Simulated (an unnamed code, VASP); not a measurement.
**Ta2N in two plane-wave programs**

One calculation is typed for both programs; each brings its own data sets. How far apart do they land? Of the first pair: The structure shown is the start of the unnamed-code relaxation below; VASP solves that cell, so the two are compared at the walk's first step.

Calculated with the unnamed code; plane waves, with VASP 6.6.1 beside it; PBE.

**1. Set-up**

The cell holds 3 atoms: 1 N and 2 Ta. Cell: a = 3.100 Å, b = 3.100 Å, c = 28.600 Å, α = 90.0°, β = 90.0°, γ = 120.0°. Vacuum lies along c. The height across the vacuum is the one that the program set for its solve, not the one typed.

**2. The unnamed code: relaxation, PBE**

The unnamed code runs on its default PAW (the set named soft_2) files.

The two programs are compared at the cell with which this relaxation starts, whose forces are those of its first step.

Contents of input.yaml:

```yaml
crystal:
  lattice:
    - [3.1, 0.0, 0.0]
    - [-1.55, 2.68468, 0.0]
    - [0.0, 0.0, 20.0]
  atoms:
    - { symbol: "N", position: [0.0, 0.0, 0.5] }
    - { symbol: Ta, position: [0.333333, 0.666667, 0.56] }
    - { symbol: Ta, position: [0.666667, 0.333333, 0.44] }
  periodic: [true, true, false]
kpoints:
  mp_grid: { grid: [9, 9, 1] }
hamiltonian:
  xc: pbe
scf:
  occupations: { method: gaussian, width: 0.1 }
output:
  forces: true
  stress: true
  eigenvalues: true
relax:
  adjacent_minimum: "off"
  f_tol: 0.05
  max_steps: 80
  cell: { stress_2d_tol: 0.02 }
```

The run is started by

```sh
$ dft run input.yaml --threads 4 --pin off --max-ram 14336MiB --backend cpu --events-out ev --progress --plain --runs-dir out
```

Numbers of over 12 decimals in the logs are rounded to 6 here.

Output:

```text
Warning: crystal.periodic: the lattice vector that does not repeat stood 0.000° off the slab's normal, 20.000 Å along it as the deck builds it. The run solves the slab on a vector along the normal, 28.600 Å long, with every atom where it was (on the deck's vector they left 17.60 Å outside them, and the widest stretch free of ions among them is 1.20 Å). A fractional position that the run reports is one of the run's ce [...]
Warning: the atoms were moved onto the symmetric positions of the space group found under crystal.symmetry.tolerance 1.0e-5 (fractional; no operation is sought that the atoms, as they stand in a round, miss by more than twice it, and no atom is moved by as much as it), and the run uses the moved positions. Before a round's move an operation carried an atom to 3.10e-6 Å from where it should land, the largest such dist [...]
[...]
SCF iter   4: F=—  HF=-20247.849946 eV  |F-HF|=—  |Δ(HF+E_count)|=   1.44e-4  Δρ=1.06e-4  dr2=2.79e-5  ethr=2.68e-7  ⟨swp⟩=4.2  Hψ=614  notcnv=0
SCF iter   5: F=—  HF=-20247.849938 eV  |F-HF|=—  |Δ(HF+E_count)|=   7.31e-6  Δρ=3.70e-5  dr2=2.05e-6  ethr=8.99e-8  ⟨swp⟩=3.5  Hψ=469  notcnv=0
SCF iter   6: F=—  HF=-20247.849940 eV  |F-HF|=—  |Δ(HF+E_count)|=   1.29e-6  Δρ=2.90e-5  dr2=1.61e-6  ethr=9.68e-10  ⟨swp⟩=16.9  Hψ=1880  notcnv=0
SCF iter   7: F=-20247.849939 eV  HF=-20247.849939 eV  |F-HF|=1.23e-7  |Δ(HF+E_count)|=   5.86e-7  Δρ=1.12e-5  dr2=2.28e-7  ethr=9.68e-10  ⟨swp⟩=5.4  Hψ=1342  notcnv=0
SCF 3 converged in 7 iterations: F = -20247.849939 eV  dr2 = 2.28e-7
relax step   3: F+E_penalty+E_count = -20247.84993906 eV  Δ(F+E_penalty+E_count) = -6.004e-3 eV  max|allowed force component| = 4.305e-2 eV/Å  Δτ_max = 0.0189 Å  P = +0.087 N/m  Ω = 236.270 Å³  energy of the carried Pulay correction = +5.295e-4 eV  fix = [c, alpha, beta]  reactions: c +0.000 N/m  (7 SCF iters, dr2 threshold 3.00e-7 eV, accepted)
[...]
relax step   4: F+E_penalty+E_count = -20247.84996532 eV  Δ(F+E_penalty+E_count) = -2.626e-5 eV  max|allowed force component| = 3.596e-3 eV/Å  Δτ_max = 0.0030 Å  P = -0.050 N/m  Ω = 236.702 Å³  energy of the carried Pulay correction = +3.988e-4 eV  fix = [c, alpha, beta]  reactions: c +0.000 N/m  (6 SCF iters, dr2 threshold 1.22e-8 eV, accepted)
[...]
relax step   5: F+E_penalty+E_count = -20247.84998925 eV  Δ(F+E_penalty+E_count) = -2.393e-5 eV  max|allowed force component| = 2.451e-6 eV/Å  Δτ_max = 0.0000 Å  P = -0.002 N/m  Ω = 236.635 Å³  energy of the carried Pulay correction = +4.191e-4 eV  fix = [c, alpha, beta]  reactions: c +0.000 N/m  (4 SCF iters, dr2 threshold 4.06e-9 eV, accepted)
[...]
relax step   6: F+E_penalty+E_count = -20247.84953128 eV  Δ(F+E_penalty+E_count) = +4.580e-4 eV  max|allowed force component| = 5.605e-6 eV/Å  Δτ_max = 0.0000 Å  P = -0.013 N/m  Ω = 236.635 Å³  fix = [c, alpha, beta]  reactions: c +0.000 N/m  stress off target by 1.27e-2 N/m on what of the cell is left free  SCF on the basis re-selected at this cell (its energy is not comparable with the rows above)  (6 SCF iters)
basis re-selected at this cell: Δ(F+E_penalty+E_count) = +4.580e-4 eV, ΔP = -0.011 N/m vs the last step (what re-selecting the basis moved, of the pressure what is left beyond the Pulay correction that the steps carried, after the strain that the cell walked since its last selection, with what the two solves' SCF thresholds leave and, on support functions, any second-order correction that the steps lacked; it is no m [...]
SCF converged after 6 iterations
Free energy (F): -20247.849531 eV
Harris-Foulkes:  -20247.849531 eV  (|F-HF|=7.28e-11)
Internal energy: -20247.843997 eV  (E = F + TS)
E sigma→0 (E₀):  -20247.846764 eV
Entropy (-TS):   -0.005534 eV (-1.845 meV/atom)
Fermi energy:    -4.765559 eV
--- Per-component energies (eV) ---
  E_band       = -933.335298
  E_kinetic    = 862.533967
  E_local      = -62197.014093  (includes V_loc(G=0)·N_el)
  E_nonlocal   = 73.697890
  E_hartree    = 30527.573307
  E_xc         = -495.670520
  E_vxc        = -482.703071  (∫ρ·V_xc dr)
  E_paw        = -16920.411803  (= ΣΔE_a)
  E_vpaw       = -244.996912  (= ΣTr[D̂ρ^β])
  E_aug_tail   = 0.000442  (compensation charges beyond the density's cutoff)
  E_ewald      = 27901.446815
  E_smearing   = -0.005534  (= −TS)
  E_closure    = -0.000000  (closes the sum)
  Σ components = -20247.849531   (vs F -20247.849531, Δ=0.00e0)
--- Forces (eV/Å), atoms counted from 1 ---
  atom   1  N      0.00000000     0.00000000     0.00000000
  atom   2  Ta     0.00000000     0.00000000    -0.00000560
  atom   3  Ta    -0.00000000    -0.00000000     0.00000560
  max |Σ_I F_I| component: 5.27e-31 eV/Å
--- 2D stress c σ (N/m, compression-positive) ---
       -0.012711      -0.000000       0.000000
        0.000000      -0.012711       0.000000
        0.000000       0.000000       0.000000
  P = ½ c Tr σ = -0.0127 N/m
--- Band table (eV; the first three rows and the last of 12) ---
  k-point 0: bands = ["-73.4424", "-73.3833", "-40.5149", "-39.8227", "-39.6544", "-39.6544", "-39.5714", "-39.5714", "-22.3017", "-13.5176", "-11.4374", "-11.4374", "-7.5463", "-5.8394", "-5.6461", "-5.4516", "-5.4516", "-3.4638", "-3.3994", "-3.3994"]
  k-point 1: bands = ["-73.4363", "-73.3803", "-40.4941", "-39.8512", "-39.7107", "-39.6817", "-39.6352", "-39.5783", "-22.2033", "-13.2128", "-11.8138", "-11.4020", "-7.1340", "-6.2866", "-5.9585", "-5.4283", "-5.1792", "-3.9265", "-3.5059", "-2.9290"]
  k-point 2: bands = ["-73.4203", "-73.3733", "-40.4453", "-39.9967", "-39.7987", "-39.7656", "-39.7441", "-39.6017", "-21.9831", "-12.7113", "-12.2237", "-11.3525", "-7.3941", "-6.6176", "-6.1535", "-4.7350", "-4.4796", "-3.9370", "-3.1057", "-2.8181"]
  k-point 11: bands = ["-73.3691", "-73.3691", "-40.2398", "-40.2349", "-40.2349", "-39.9365", "-39.8231", "-39.8231", "-21.5790", "-12.4315", "-12.4315", "-11.1548", "-6.2465", "-6.2465", "-6.2329", "-4.5368", "-3.3471", "-3.3471", "-1.6638", "-1.6638"]
--- Relaxed structure (5 steps of the walk, 5 accepted, 1 SCFs on fresh bases) ---
  F+E_penalty+E_count = -20247.84953128 eV   max|allowed force component| = 5.605e-6 eV/Å   (the final SCF, on the basis selected at the relaxed cell)
  cell:  # Å, volume = 236.6346 Å³
    - [3.090942, 0, 0.0]
    - [-1.545471, 2.676834, 0.0]
    - [0.0, 0.0, 28.6]
  atoms:
    - { symbol: N, position: [0, 0, 0.349650] }
    - { symbol: Ta, position: [0.333333, 0.666667, 0.390588] }
    - { symbol: Ta, position: [0.666667, 0.333333, 0.308713] }
```

It took 8 s on 4 threads of Arm Neoverse V1, shared host; peak memory 0.54 GiB.

In the SCF lines HF is the Harris–Foulkes energy and dr2 the Hartree energy of the density residual, in eV; the loop may stop once dr2 is under the threshold and the program's other checks hold. Hψ counts applications of the Hamiltonian.

**3. VASP: single point, PBE, start cell, pair 1**

The same cell, functional, mesh and smearing now go to VASP, with its own data sets.

Lines of VASP's logs that name or quote its potential files are left out.

Contents of INCAR:

```
SYSTEM = Ta2N
PREC = Accurate
ENCUT = 520
EDIFF = 1E-06
NELM = 120
ISMEAR = 0
SIGMA = 0.1
LREAL = .FALSE.
ALGO = Normal
GGA = PE
NBANDS = 19
LASPH = .TRUE.
LORBIT = 11
LWAVE = .FALSE.
LCHARG = .FALSE.
ISIF = 2
LDIPOL = .TRUE.
IDIPOL = 3
DIPOL = 0.5 0.5 0.35
LVHAR = .TRUE.
GGA_COMPAT = .FALSE.
NELMDL = -8
KPAR = 2
```

Contents of POSCAR:

```
Ta2N
1.0
    3.1000010000      0.0000000000      0.0000000000
   -1.5500000000      2.6846790000      0.0000000000
    0.0000000000      0.0000000000     28.6000000000
N Ta
1 2
Direct
    0.0000000000      0.0000000000      0.3496503497
    0.3333333333      0.6666666667      0.3916083916
    0.6666666667      0.3333333333      0.3076923078
```

Contents of KPOINTS:

```
Automatic mesh
0
Gamma
9 9 1
0 0 0
```

PAW data sets: N and Ta_pv (PBE family, release 64).

The run is started by

```sh
$ mpirun -np 2 vasp_std
```

Output:

```text
[banner, memory and clock lines left out]
running    2 mpi-ranks, on    1 nodes
 distrk:  each k-point on    1 cores,    2 groups
 distr:  one band on    1 cores,    1 groups

 POSCAR found type information on POSCAR N Ta
 POSCAR found :  2 types and       3 ions
 LDA part: xc-table for (Slater+PW92), standard interpolation
 POSCAR, INCAR and KPOINTS ok, starting setup
 FFT: planning ... GRIDC
 FFT: planning ... GRID_SOFT
 FFT: planning ... GRID
 WAVECAR not read
 entering main loop
       N       E                     dE             d eps       ncg     rms          rms(c)
DAV:   1     0.185037940298E+03    0.18504E+03   -0.13708E+04   568   0.108E+03
DAV:   2    -0.172003284787E+02   -0.20224E+03   -0.19961E+03   621   0.260E+02
DAV:   3    -0.345554404067E+02   -0.17355E+02   -0.16904E+02   562   0.699E+01
DAV:   4    -0.353193624930E+02   -0.76392E+00   -0.74286E+00   672   0.136E+01
DAV:   5    -0.353288675123E+02   -0.95050E-02   -0.94773E-02   589   0.141E+00
DAV:   6    -0.353290924219E+02   -0.22491E-03   -0.22474E-03   672   0.218E-01
DAV:   7    -0.353290959819E+02   -0.35600E-05   -0.35594E-05   597   0.310E-02
DAV:   8    -0.353290961255E+02   -0.14355E-06   -0.14310E-06   648   0.592E-03    0.250E+01
DAV:   9    -0.317447141443E+02    0.35844E+01   -0.29391E+01   568   0.315E+01    0.114E+01
DAV:  10    -0.313825317104E+02    0.36218E+00   -0.33322E+00   521   0.102E+01    0.536E+00
DAV:  11    -0.313072966480E+02    0.75235E-01   -0.39383E-01   543   0.468E+00    0.542E-01
DAV:  12    -0.313035957805E+02    0.37009E-02   -0.77435E-02   597   0.148E+00    0.324E-01
DAV:  13    -0.313026557197E+02    0.94006E-03   -0.19260E-02   596   0.880E-01    0.148E-01
DAV:  14    -0.313020737019E+02    0.58202E-03   -0.36579E-03   530   0.362E-01    0.362E-02
[...]
DAV:  19    -0.313022735318E+02   -0.40839E-04   -0.38681E-06   443   0.110E-02    0.302E-03
DAV:  20    -0.313022953673E+02   -0.21836E-04   -0.11091E-06   455   0.437E-03    0.111E-03
DAV:  21    -0.313023207681E+02   -0.25401E-04   -0.96164E-07   396   0.303E-03    0.116E-03
DAV:  22    -0.313023277683E+02   -0.70002E-05   -0.30650E-07   337   0.219E-03    0.449E-04
DAV:  23    -0.313023366178E+02   -0.88495E-05   -0.28662E-07   337   0.115E-03    0.232E-04
DAV:  24    -0.313023392141E+02   -0.25962E-05   -0.69021E-08   280   0.739E-04    0.146E-04
DAV:  25    -0.313023406863E+02   -0.14723E-05   -0.59123E-08   274   0.504E-04    0.837E-05
DAV:  26    -0.313023409421E+02   -0.25580E-06   -0.83682E-09   255   0.291E-04
   1 F= -.31302341E+02 E0= -.31298901E+02  d E =-.687962E-02
```

Hardware: 2 MPI ranks of AMD EPYC 9R45 (Zen 5), shared host.

OUTCAR, selected parts (step 3):

```text
ion  position               nearest neighbor table
   1  0.000  0.000  0.350-   2 2.15   3 2.15   3 2.15   2 2.15   3 2.15   2 2.15
   2  0.333  0.667  0.392-   1 2.15   1 2.15   1 2.15   3 2.99   3 2.99   3 2.99
   3  0.667  0.333  0.308-   1 2.15   1 2.15   1 2.15   2 2.99   2 2.99   2 2.99

  LATTYP: Found a hexagonal cell.
 ALAT       =     3.1000010000
 C/A-ratio  =     9.2258034755

 Subroutine GETGRP returns: Found 12 space group operations
 (whereof  6 operations were pure point group operations)

The static configuration has the point symmetry C_3v.
 The point group associated with its full space group is D_3d.

 Found     12 irreducible k-points:

   k-points           NKPTS =     12   k-points in BZ     NKDIM =     12   number of bands    NBANDS=     19

   dimension x,y,z NGX =    24 NGY =   24 NGZ =  216
   dimension x,y,z NGXF=    48 NGYF=   48 NGZF=  432

   ENCUT  =  520.0 eV  38.22 Ry    6.18 a.u.   5.76  5.76 53.18*2*pi/ulx,y,z

   NELECT =      27.0000    total number of electrons

 k-points in reciprocal lattice and weights: Automatic mesh
   0.00000000  0.00000000  0.00000000       0.012
   0.11111111  0.00000000  0.00000000       0.074
   0.22222222 -0.00000000  0.00000000       0.074
   0.33333333  0.00000000  0.00000000       0.074
   0.44444444 -0.00000000  0.00000000       0.074
   0.11111111  0.11111111  0.00000000       0.074
   0.22222222  0.11111111  0.00000000       0.148
   0.33333333  0.11111111  0.00000000       0.148
   0.44444444  0.11111111  0.00000000       0.074
   0.22222222  0.22222222  0.00000000       0.074
   0.33333333  0.22222222  0.00000000       0.148
   0.33333333  0.33333333  0.00000000       0.025

 dipolmoment           0.000000      0.000000      0.000000 electrons x Angstroem

 average (electrostatic) potential at core
       1 -73.7357       2 -46.2639       3 -46.2639

 E-fermi :  -2.6097

 k-point     1 :       0.0000    0.0000    0.0000
  band No.  band energies     occupation
    ...
     11      -5.4751      2.00000
     12      -3.6657      2.00000
     13      -3.5578      2.00000
     14      -3.1879      2.00000
     15      -3.1879      2.00000
     16      -1.3827      0.00000
     17      -1.2752      0.00000
     18      -1.2752      0.00000
     19      -0.4056      0.00000

 k-point     2 :       0.1111    0.0000    0.0000
  band No.  band energies     occupation
    ...
     11      -5.0694      2.00000
     12      -4.0256      2.00000
     13      -3.8047      2.00000
     14      -3.3046      2.00000
     15      -2.9103      1.99998
     16      -1.7716      0.00000
     17      -1.3936      0.00000
     18      -0.8847      0.00000
     19       0.0415      0.00000

 k-point     3 :       0.2222   -0.0000    0.0000
  band No.  band energies     occupation
    ...
     10      -8.9623      2.00000
     11      -5.1752      2.00000
     12      -4.4411      2.00000
     13      -4.0297      2.00000
     14      -2.5625      0.50438
     15      -2.2056      0.00000
     16      -1.8432      0.00000
     17      -0.9987      0.00000
     18      -0.7868      0.00000
     19       0.4990      0.00000

  Total       -1.3457592     -1.3457586     -1.6103133     -0.0000003      0.0000000     -0.0000000
  in kB       -9.0585297     -9.0585255    -10.8392870     -0.0000017      0.0000000     -0.0000000
  external PRESSURE =      -9.6521141 kB  Pullay stress =       0.0000000 kB

  energy-cutoff  :      520.00
  volume of cell :      238.02
      direct lattice vectors                 reciprocal lattice vectors
     3.100001000  0.000000000  0.000000000     0.322580541  0.186241945  0.000000000
    -1.550000000  2.684679000  0.000000000     0.000000000  0.372484010  0.000000000
     0.000000000  0.000000000 28.600000000     0.000000000  0.000000000  0.034965035

 POSITION                                       TOTAL-FORCE (eV/Angst)
 -----------------------------------------------------------------------------------
      0.00000      0.00000     10.00000         0.000000      0.000000      0.000000
      0.00000      1.78979     11.20000        -0.000000     -0.000000     -0.661057
      1.55000      0.89489      8.80000         0.000000     -0.000000      0.661057
 -----------------------------------------------------------------------------------
    total drift:                               -0.000000      0.000000     -0.000002

  FREE ENERGIE OF THE ION-ELECTRON SYSTEM (eV)
  ---------------------------------------------------
  free  energy   TOTEN  =       -31.3023409421 eV

  energy  without entropy=      -31.2954613188  energy(sigma->0) =      -31.29890113

 vacuum level on the upper side and lower side of the slab         2.154         2.154

 total charge
# of ion       s       p       d       tot
------------------------------------------
    1        1.253   2.495   0.000   3.747
    2        0.307   6.190   2.304   8.802
    3        0.307   6.190   2.304   8.802
--------------------------------------------------
tot          1.867  14.875   4.608  21.350

[... 3 further parts left out ...]
```

This run has no spin polarisation. Its electron count is odd, so without a moment it is a metal by construction.

**4. Differences**

Known differences besides the potentials themselves: the unnamed code cuts the interaction across the vacuum, VASP repeats the sheet with a dipole correction (LDIPOL); the data sets hold 31 valence electrons in the unnamed code (on its default PAW (the set named soft_2) files) and 27 in VASP; the unnamed code takes its cutoff from its data sets, VASP runs at 520 eV. Total energies have different zeros and are not compared.

Forces (eV/Å; atoms numbered as in POSCAR):

```tsv
atom	unnamed code x, y, z	VASP x, y, z
N1	0.000, 0.000, 0.000	0.000, 0.000, 0.000
Ta2	0.000, 0.000, -0.703	0.000, 0.000, -0.661
Ta3	0.000, 0.000, 0.703	0.000, 0.000, 0.661
```

The forces differ by 20 meV/Å r.m.s., which is 6.3 % of the r.m.s. force of 0.312 eV/Å (both taken over all components). Where the cell holds vacuum, a pressure given here is an average over it and none of the material.

**5. Further runs**

Further runs change the set-up of one program: the unnamed code's method, potentials or start, or VASP's data sets, cutoff or form of LDA. The table gives that difference for each run.

```tsv
run	r.m.s. force difference (meV/Å)
as above	20
VASP with the data sets N and Ta_sv_GW	11
```

**6. The unnamed code: relaxation, PBE**

This run makes the geometry at which the two programs are then compared.

The structure compared here is the end of the unnamed-code relaxation.

This is the run of step 2 again, met here at its other cell.

**7. VASP: single point, PBE, relaxed cell, pair 2**

The same cell, functional, mesh and smearing now go to VASP, with its own data sets.

INCAR is that of step 3.

Contents of POSCAR:

```
Ta2N
1.0
    3.0909417586      0.0000000000      0.0000000000
   -1.5454708793      2.6768340845      0.0000000000
    0.0000000000      0.0000000000     28.6000000000
N Ta
1 2
Direct
    0.0000000000      0.0000000000      0.3496503497
    0.3333333333      0.6666666667      0.3905878151
    0.6666666667      0.3333333333      0.3087128842
```

KPOINTS is that of step 3.

The run is started by

```sh
$ mpirun -np 2 vasp_std
```

Output:

```text
[... set-up lines as in an earlier step ...]
 entering main loop
       N       E                     dE             d eps       ncg     rms          rms(c)
DAV:   1     0.191972479548E+03    0.19197E+03   -0.13726E+04   576   0.108E+03
DAV:   2    -0.179833844704E+02   -0.20996E+03   -0.20647E+03   623   0.265E+02
DAV:   3    -0.347800910495E+02   -0.16797E+02   -0.16385E+02   586   0.705E+01
DAV:   4    -0.353715562319E+02   -0.59147E+00   -0.58119E+00   640   0.128E+01
[...]
DAV:  24    -0.313243834041E+02   -0.24002E-05   -0.69520E-08   271   0.785E-04    0.116E-04
DAV:  25    -0.313243850956E+02   -0.16915E-05   -0.69492E-08   270   0.539E-04    0.111E-04
DAV:  26    -0.313243853396E+02   -0.24400E-06   -0.87989E-09   237   0.312E-04
   1 F= -.31324385E+02 E0= -.31321620E+02  d E =-.553168E-02
```

Parts of OUTCAR (step 7):

```text
  Total        0.1223998      0.1223998      0.0963362      0.0000000      0.0000000      0.0000000
  in kB        0.8287299      0.8287299      0.6522616      0.0000000      0.0000000      0.0000000
  external PRESSURE =       0.7699071 kB  Pullay stress =       0.0000000 kB

 POSITION                                       TOTAL-FORCE (eV/Angst)
 -----------------------------------------------------------------------------------
      0.00000      0.00000     10.00000        -0.000000      0.000000     -0.000000
     -0.00000      1.78456     11.17081         0.000000     -0.000000      0.051168
      1.54547      0.89228      8.82919        -0.000000      0.000000     -0.051168
 -----------------------------------------------------------------------------------
    total drift:                                0.000000     -0.000000     -0.000022

  FREE ENERGIE OF THE ION-ELECTRON SYSTEM (eV)
  ---------------------------------------------------
  free  energy   TOTEN  =       -31.3243853396 eV

  energy  without entropy=      -31.3188536625  energy(sigma->0) =      -31.32161950

[... 1 part as in an earlier step ...]

[... 2 further parts left out ...]
[key lines of the parts left out:]
E-fermi :  -2.6074
```

The run ends at a pressure of 0.08 GPa, with forces up to 0.051 eV/Å.

**8. Differences**

What differs besides the data sets and the points named for the pairs above, as far as they apply: the data sets hold 31 valence electrons in the unnamed code (on its default PAW (the set named soft_2) files) and 27 in VASP. Total energies have different zeros and are not compared.

Forces (eV/Å; atoms numbered as in POSCAR):

```tsv
atom	unnamed code x, y, z	VASP x, y, z
N1	0.000, 0.000, 0.000	0.000, 0.000, 0.000
Ta2	0.000, 0.000, 0.000	0.000, 0.000, 0.051
Ta3	0.000, 0.000, 0.000	0.000, 0.000, -0.051
```

The forces differ by 24 meV/Å r.m.s., where the r.m.s. force is 0.000 eV/Å in the unnamed code and 0.024 eV/Å in VASP: the atoms lie near their places of rest in the unnamed code, so a percentage would say little (all taken over all components). Where the cell holds vacuum, a pressure given here is an average over it and none of the material.

(Part 1 of 2 ends here.)

[Lines on the potential files, build, host, timing and source positions are cut from VASP's logs without a mark.]

[Logs are printed without paths, hosts, clocks, repeated set-up lines and the standing remarks that a program may print on its own settings, such as how far it seeks lower states.]

[Hosts, paths, dates, database ids (printed as entryN), source tags and the programs' standing remarks are cut or masked in the printed files.]

[VASP runs that did not converge can be left out without a line of their own.]
